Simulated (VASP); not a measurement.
# AsIr2 (Amm2) in VASP: single point with PBE

Aim: the single point of AsIr2 with PBE.

Program: VASP 6.6.1. These are calculated values, not measurements. Logs are shortened: lines on timing, memory, paths and dates and some standing lists are left out, and cuts for length are marked.

## 1. The cell of the first run

The typed cell holds 9 atoms: a = 6.341 Å, b = 6.341 Å, c = 3.660 Å, α = 90.00°, β = 90.00°, γ = 60.00°.

## 2. Single point, PBE

File INCAR:

```
ALGO     = Normal         # electronic algorithm
EDIFF    = 1E-7           # SCF threshold, eV
ENCUT    = 520            # plane-wave cutoff, eV
GGA      = PE             # functional
ISIF     = 2              # what is computed and relaxed
ISMEAR   = -1             # smearing method
LASPH    = True           # aspherical terms in the spheres
LCHARG   = False          # write CHGCAR
LREAL    = False          # projectors in reciprocal space
LWAVE    = False          # write WAVECAR
NBANDS   = 44             # bands
NELM     = 80             # most SCF steps
PREC     = Accurate       # precision mode
SIGMA    = 0.1            # smearing width, eV
```

File KPOINTS:

```
k-points
0
Gamma
  6 6 9
```

File POSCAR:

```
AsIr2
1.0
    3.1702570000      5.4910430000      0.0000000000
   -3.1702570000      5.4910430000      0.0000000000
    0.0000000000      0.0000000000      3.6599450000
As Ir
3 6
Direct
    0.3333000000      0.3334000000      0.0000000000
    0.6667000000      0.6666000000      0.0000000000
    0.0000000000      0.0000000000      0.5000000000
    0.2575000000      0.7425000000      0.0000000000
    0.7425000000      0.0000000000      0.0000000000
    0.0000000000      0.2575000000      0.0000000000
    0.5957000000      0.4043000000      0.5000000000
    0.4043000000      0.0000000000      0.5000000000
    0.0000000000      0.5957000000      0.5000000000
```

Potentials or basis: VASP PAW PBE potentials, release 64 (As, Ir).

On the command line:

```console
$ cat potpaw_PBE.64/As/POTCAR potpaw_PBE.64/Ir/POTCAR > POTCAR
$ mpirun -np 1 vasp_std > vasp.out
```

OUTCAR:

```text
EDIFF = 1E-7
   ENCUT = 520
   GGA = PE
   ISIF = 2
   ISMEAR = -1
   LASPH = True
   LREAL = False
   NELM = 80
   PREC = Accurate

 ion  position               nearest neighbor table
   1  0.333  0.333  0.000-   4 2.39   6 2.39   5 2.39   9 2.66   9 2.66   7 2.66   7 2.66   8 2.66
                             8 2.66
   2  0.667  0.667  0.000-   6 2.39   4 2.39   5 2.39   7 2.66   7 2.66   9 2.66   9 2.66   8 2.66
                             8 2.66
   3  0.000  0.000  0.500-   5 2.45   6 2.45   5 2.45   6 2.45   4 2.45   4 2.45   9 2.56   8 2.56
                             7 2.56
   4  0.258  0.742  0.000-   1 2.39   2 2.39   3 2.45   3 2.45   7 2.82   7 2.82   6 2.83   5 2.83
                             9 2.90   8 2.90   9 2.90   8 2.90
   5  0.742  0.000  0.000-   2 2.39   1 2.39   3 2.45   3 2.45   8 2.82   8 2.82   6 2.83   4 2.83
                             7 2.90   7 2.90   9 2.90   9 2.90
   6  0.000  0.258  0.000-   2 2.39   1 2.39   3 2.45   3 2.45   9 2.82   9 2.82   5 2.83   4 2.83
                             7 2.90   7 2.90   8 2.90   8 2.90
   7  0.596  0.404  0.500-   3 2.56   2 2.66   2 2.66   1 2.66   1 2.66   4 2.82   4 2.82   6 2.90
                             5 2.90   5 2.90   6 2.90   9 3.34   8 3.34   8 3.34   9 3.34
   8  0.404  0.000  0.500-   3 2.56   1 2.66   1 2.66   2 2.66   2 2.66   5 2.82   5 2.82   4 2.90
                             4 2.90   6 2.90   6 2.90   7 3.34   7 3.34   9 3.34   9 3.34
   9  0.000  0.596  0.500-   3 2.56   1 2.66   1 2.66   2 2.66   2 2.66   6 2.82   6 2.82   4 2.90
                             4 2.90   5 2.90   5 2.90   7 3.34   7 3.34   8 3.34   8 3.34

  LATTYP: Found a hexagonal cell.
 ALAT       =     6.3405112313
 C/A-ratio  =     0.5772318456

  Lattice vectors:

 A1 = (   3.1702570000,  -5.4910430000,   0.0000000000)
 A2 = (   3.1702570000,   5.4910430000,   0.0000000000)
 A3 = (   0.0000000000,   0.0000000000,   3.6599450000)

Analysis of symmetry for initial positions (statically):
=====================================================================
 Subroutine PRICEL returns:
 Original cell was already a primitive cell.

 Routine SETGRP: Setting up the symmetry group for a
 hexagonal supercell.

 Subroutine GETGRP returns: Found  4 space group operations
 (whereof  4 operations were pure point group operations)
 out of a pool of 24 trial point group operations.

The static configuration has the point symmetry C_2v.

Analysis of symmetry for dynamics (positions and initial velocities):
=====================================================================
 Subroutine PRICEL returns:
 Original cell was already a primitive cell.
[... 131 lines left out ...]
   TEBEG  =    0.0;   TEEND  =   0.0 temperature during run
   PSTRESS=    0.0 pullay stress
   NELECT =      69.0000    total number of electrons
   NUPDOWN=      -1.0000    fix difference up-down
   EMIN   =  10.00;   EMAX   =-10.00  energy-range for DOS
   EFERMI =   0.00;   METHOD = LEGACY
   ISMEAR =    -1;   SIGMA  =   0.10  broadening in eV -4-tet -1-fermi 0-gaus
   EFERMI_NEDOS =   21; number of points for ismear=-14 and -15
   IALGO  =     38    algorithm
   IMIX   =      4    mixing-type and parameters
     AMIX     =   0.40;   BMIX     =  1.00
     AMIX_MAG =   1.60;   BMIX_MAG =  1.00
  volume/ion in A,a.u.               =      14.16        95.54
  Fermi-wavevector in a.u.,A,eV,Ry     =   1.334361  2.521576 24.225424  1.780518
  Thomas-Fermi vector in A             =   2.463148
   LORBIT       =      0    0 simple, 1 ext, 2 COOP (PROOUT), +10 PAW based schemes
   GGA     = PE    functional components
   LHFCALC =     F    Hartree Fock is set to
   AEXX    =    0.0000 exact exchange contribution
   IVDW    =     0    specifies the selected vdW correction
   LEPSILON=     F    determine dielectric tensor
   LRPA    =     F    only Hartree local field effects (RPA)
 non-spin polarized calculation
  energy-cutoff  :      520.00
  volume of cell :      127.42
 maximum number of plane-waves:      3464
   NGX = 23   NGY = 23   NGZ = 13

 number of electron      69.0000000 magnetization

 Free energy of the ion-electron system (eV)
  ---------------------------------------------------
  ext. energy  EPLUGINS =         0.00000000
  ---------------------------------------------------
  free energy    TOTEN  =       -64.03123615 eV

  energy without entropy =      -63.72768625  energy(sigma->0) =      -63.87946120

 E-fermi :  10.2374     XC(G=0): -13.2819

 val. band max:       10.2367277015   @ k =   0.0000   0.0000   0.1111
 cond. band min:      10.2380340483   @ k =   0.0000   0.5000   0.0000
 fundamental gap:      0.0013063469
 Fermi energy:        10.2374242222

 k-point     1 :       0.0000    0.0000    0.0000
  band No.  band energies     occupation
      1      -5.0153      2.00000
      2      -3.2042      2.00000
      3      -2.5423      2.00000
      4       2.2140      2.00000
      5       2.2149      2.00000
      6       2.6250      2.00000
[... 1117 lines left out ...]
     43      14.1833      0.00000
     44      14.6766      0.00000

 [... further k-points ...]

------------------------ aborting loop because EDIFF is reached ----------------------------------------

  FORCE on cell =-STRESS in cart. coord.  units (eV):
  Direction    XX          YY          ZZ          XY          YZ          ZX
  --------------------------------------------------------------------------------------
  -------------------------------------------------------------------------------------
  Total       16.1264471     16.1200429     18.8726186     -0.0055300      0.0000000      0.0000000
  in kB      202.7661291    202.6856053    237.2951579     -0.0695312      0.0000000      0.0000000
  external PRESSURE =     214.2489641 kB  Pullay stress =       0.0000000 kB

 VOLUME and BASIS-vectors are now :
 -----------------------------------------------------------------------------
  energy-cutoff  :      520.00
  volume of cell :      127.42
      direct lattice vectors                 reciprocal lattice vectors
     3.170257000  5.491043000  0.000000000     0.157715920  0.091057382  0.000000000
    -3.170257000  5.491043000  0.000000000    -0.157715920  0.091057382  0.000000000
     0.000000000  0.000000000  3.659945000     0.000000000  0.000000000  0.273228150

 POSITION                                       TOTAL-FORCE (eV/Angst)
 -----------------------------------------------------------------------------------
     -0.00032      3.66088      0.00000         0.006248     -0.003624      0.000000
      0.00032      7.32121      0.00000        -0.006263      0.003599      0.000000
      0.00000      0.00000      1.82997        -0.000009     -0.000016      0.000000
     -1.53757      5.49104      0.00000         0.917284      0.003022      0.000000
      2.35392      4.07710      0.00000        -0.461475     -0.799298      0.000000
     -0.81634      1.41394      0.00000        -0.456025      0.795902      0.000000
      0.60679      5.49104      1.82997         0.357113     -0.000462      0.000000
      1.28173      2.22003      1.82997        -0.177917     -0.308161      0.000000
     -1.88852      3.27101      1.82997        -0.178957      0.309038      0.000000
 -----------------------------------------------------------------------------------
    total drift:                               -0.000008      0.000008      0.000000

  FREE ENERGIE OF THE ION-ELECTRON SYSTEM (eV)
  ---------------------------------------------------
  free  energy   TOTEN  =       -64.0312361515 eV

  energy  without entropy=      -63.7276862466  energy(sigma->0) =      -63.87946120
```

stdout:

```text
POSCAR found type information on POSCAR AsIr
 POSCAR found :  2 types and       9 ions
 scaLAPACK will be used
 LDA part: xc-table for (Slater+PW92), standard interpolation
 POSCAR, INCAR and KPOINTS ok, starting setup
 FFT: planning ... GRIDC
 FFT: planning ... GRID_SOFT
 FFT: planning ... GRID
 WAVECAR not read
 entering main loop
```

Wall time 6.3 min (1 thread of AMD EPYC 7R13 (Zen 3), shared host); peak memory 0.4 GiB.

Results:

```
Free energy            : -64.0312 eV
Pressure               : 21.4 GPa
Largest force          : 0.923 eV/Å
Band gap on the k mesh : zero (an odd number of electrons rules out a gap without spin polarisation)
```

Forces on the atoms (eV/Å):
```
As   0.006 -0.004  0.000
As  -0.006  0.004  0.000
As   0.000  0.000  0.000
Ir   0.917  0.003  0.000
Ir  -0.461 -0.799  0.000
Ir  -0.456  0.796  0.000
Ir   0.357  0.000  0.000
Ir  -0.178 -0.308  0.000
Ir  -0.179  0.309  0.000
```

Caveat: the cell stands under pressure; spin-orbit coupling is left out, which moves the levels of the heavy elements.
